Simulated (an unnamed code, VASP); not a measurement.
# Cross-check of Si7Ge3 (amorphous Si0.7Ge0.3) between VASP and the unnamed code, part 2 of 2

Wanted: the spread between two codes on one cell, functional and k mesh. Of the first pair: The structure shown is the start of the unnamed-code relaxation below; VASP solves that cell, so the two are compared at the walk's first step.

VASP 6.6.1 and the unnamed code.

So far: The structure; the unnamed code: relaxation, PBE; VASP: single point, PBE, start cell, pair 1.

### Step 3. VASP: single point, PBE, start cell, pair 1 (continued)

Level of this step: PBE; plane waves and PAW (Si, Ge_d) (VASP).

Numbers of over 12 decimals in the logs are rounded to 6 here.

OUTCAR, selected parts (step 3):

```text
  FREE ENERGIE OF THE ION-ELECTRON SYSTEM (eV)
  ---------------------------------------------------
  free  energy   TOTEN  =      -590.9965185088 eV

  energy  without entropy=     -590.9595725567  energy(sigma->0) =     -590.97804553
```

The run ends at a pressure of -0.47 GPa, with forces up to 1.0 eV/Å.

### Step 4. Differences

Known differences besides the potentials themselves: the cutoff is 420 eV in the unnamed code and 410 eV in VASP (PREC = Accurate, projectors in real space). Total energies have different zeros and are not compared.

Forces on 9 of the 120 atoms, those with the largest forces and the largest differences (eV/Å; atoms numbered as in POSCAR):

| atom | unnamed code x, y, z | VASP x, y, z |
| --- | --- | --- |
| Si44 | -0.109, -0.080, 0.130 | -0.112, -0.077, 0.137 |
| Si50 | 0.098, 0.577, -0.542 | 0.096, 0.577, -0.541 |
| Si52 | -0.728, 0.120, 0.009 | -0.727, 0.120, 0.013 |
| Si58 | -0.021, 0.835, -0.358 | -0.021, 0.835, -0.359 |
| Si67 | -0.253, -0.696, 0.423 | -0.254, -0.697, 0.420 |
| Si81 | 0.883, 0.213, 0.495 | 0.882, 0.213, 0.495 |
| Ge92 | -0.500, 0.316, 0.683 | -0.508, 0.318, 0.687 |
| Ge103 | 0.402, -0.405, 0.400 | 0.399, -0.406, 0.398 |
| Ge117 | 0.115, -0.238, 0.367 | 0.115, -0.249, 0.364 |

The forces differ by 2.5 meV/Å r.m.s., which is 1.0 % of the r.m.s. force of 0.241 eV/Å (both taken over all components).

### Step 5. The unnamed code: relaxation, PBE

This run makes the geometry at which the two programs are then compared. The cell compared in this pair holds 2590.42 Å³, against 2611.20 Å³ for the pair before.

The structure compared here is the end of the unnamed-code relaxation.

This is the run of step 2 again, met here at its other cell.

### Step 6. VASP: single point, PBE, relaxed cell, pair 2

The same cell, functional, mesh and smearing now go to VASP, with its own data sets.

Input file INCAR:

```
SYSTEM = Si7Ge3
PREC = Accurate
ENCUT = 500
EDIFF = 1E-06
NELM = 120
ISMEAR = 0
SIGMA = 0.05
LREAL = Auto
ALGO = Normal
GGA = PE
NBANDS = 512
LORBIT = 11
LWAVE = .FALSE.
LCHARG = .FALSE.
ISIF = 2
LASPH = .TRUE.
GGA_COMPAT = .FALSE.
EFERMI = MIDGAP
NCORE = 4
```

Input file POSCAR:

```
Si7Ge3
1.0
   13.5677950000      0.1354130000     -0.0107830000
    0.1354130000     13.7628350000      0.2209620000
   -0.0107830000      0.2209620000     13.8773690000
Si Ge
84 36
Direct
    0.0581200000      0.0034300000      0.4841500000
    0.5015200000      0.3123100000      0.3958200000
    0.1812800000      0.3234500000      0.6575400000
    0.5950400000      0.0552300000      0.4469100000
    0.0076900000      0.9553000000      0.7880400000
    0.2654700000      0.6647300000      0.8979300000
    0.3586800000      0.0116800000      0.5943600000
    0.7659900000      0.1042500000      0.4320000000
    0.7171200000      0.9522000000      0.7414700000
    0.2806700000      0.4890200000      0.9031200000
    0.3459800000      0.9651900000      0.8753200000
    0.8574100000      0.3030600000      0.7224900000
    0.0382600000      0.1211600000      0.7815200000
    0.8833100000      0.4389400000      0.0053000000
    0.9342500000      0.7485700000      0.9569400000
    0.0940100000      0.6562400000      0.3615300000
    0.0358500000      0.6714600000      0.0793400000
    0.3400200000      0.5459200000      0.5903100000
    0.3675700000      0.3797000000      0.8026700000
    0.2633400000      0.0086600000      0.7335600000
    0.0057300000      0.0116100000      0.3224600000
    0.2526400000      0.9810500000      0.0218600000
    0.2524500000      0.7206800000      0.3798100000
    0.7649800000      0.2618600000      0.3616400000
    0.2538000000      0.8529600000      0.2661900000
    0.5704900000      0.7049700000      0.2345900000
    0.0330600000      0.5084200000      0.0315900000
    0.5270400000      0.8024400000      0.4802900000
    0.4502200000      0.7854500000      0.0311500000
    0.9796000000      0.1890800000      0.9226300000
[... 84 atom lines left out ...]
    0.6389400000      0.7981000000      0.7797100000
    0.6527600000      0.4041700000      0.3658400000
    0.3670900000      0.1285800000      0.2639600000
    0.9272100000      0.5152500000      0.5133800000
    0.4762200000      0.5967600000      0.6914600000
    0.2063500000      0.1770100000      0.7631900000
```

Input file KPOINTS:

```
Automatic mesh
0
Gamma
1 1 1
0 0 0
```

The projector-augmented-wave data sets are Si and Ge_d (PBE family, release 64).

On the command line:

```sh
> mpirun -np 16 vasp_gam
```

The program printed:

```text
[... set-up lines as in an earlier step ...]
 entering main loop
       N       E                     dE             d eps       ncg     rms          rms(c)
DAV:   1     0.164317996249E+05    0.16432E+05   -0.29943E+05  1272   0.327E+03
DAV:   2     0.323085053970E+04   -0.13201E+05   -0.12715E+05  1024   0.927E+02
DAV:   3    -0.575483959731E+02   -0.32884E+04   -0.31003E+04  1168   0.267E+02
DAV:   4    -0.571212928630E+03   -0.51366E+03   -0.48801E+03  1280   0.106E+02
[...]
DAV:  16    -0.594064715709E+03   -0.24759E-04   -0.56507E-05  1112   0.295E-02    0.428E-03
DAV:  17    -0.594064719938E+03   -0.42284E-05   -0.81374E-06  1112   0.161E-02    0.252E-03
DAV:  18    -0.594064720892E+03   -0.95450E-06   -0.42354E-06   864   0.529E-03
   1 F= -.59406472E+03 E0= -.59406411E+03  d E =-.122415E-02
```

OUTCAR, selected parts (step 6):

```text
  FREE ENERGIE OF THE ION-ELECTRON SYSTEM (eV)
  ---------------------------------------------------
  free  energy   TOTEN  =      -594.0647208922 eV

  energy  without entropy=     -594.0634967408  energy(sigma->0) =     -594.06410882
```

The run ends at a pressure of -0.09 GPa, with forces up to 0.045 eV/Å.

### Step 7. Side by side

What differs besides the data sets and the points named for the pairs above, as far as they apply: the cutoff is 420 eV in the unnamed code and 500 eV in VASP (PREC = Accurate, projectors in real space). Total energies have different zeros and are not compared.

Compared:

| quantity | unnamed code | VASP | difference |
| --- | --- | --- | --- |
| pressure (GPa) | 0.00 | -0.09 | +0.09 |
| gap on the k mesh (eV) | 0.196 | 0.196 | 0.000 |

The largest component of a force difference here is 8 meV/Å. A gap on the mesh is an upper bound, since the band edges may lie between its points.

### Step 8. Results

| Item | Value |
| --- | --- |
| r.m.s. force difference (single point, PBE, start cell, pair 1) | 1.0 % of the r.m.s. force |
| difference in gap on the k mesh (single point, PBE, relaxed cell, pair 2) | -1.9e-4 eV |

In words: The r.m.s. force difference is 1.0 % of the r.m.s. force (single point, PBE, start cell, pair 1), within the 3 % picked in this series as the mark of a large difference. How closely two codes agree says nothing of how well the functional describes the real material.

[Lines on the potential files, build, host, timing and source positions are cut from VASP's logs without a mark.]

[Logs are printed without paths, hosts, clocks, repeated set-up lines and the standing remarks that a program may print on its own settings, such as how far it seeks lower states.]

[Hosts, paths, dates, database ids (printed as entryN), source tags and the programs' standing remarks are cut or masked in the printed files.]

[VASP runs that did not converge can be left out without a line of their own.]
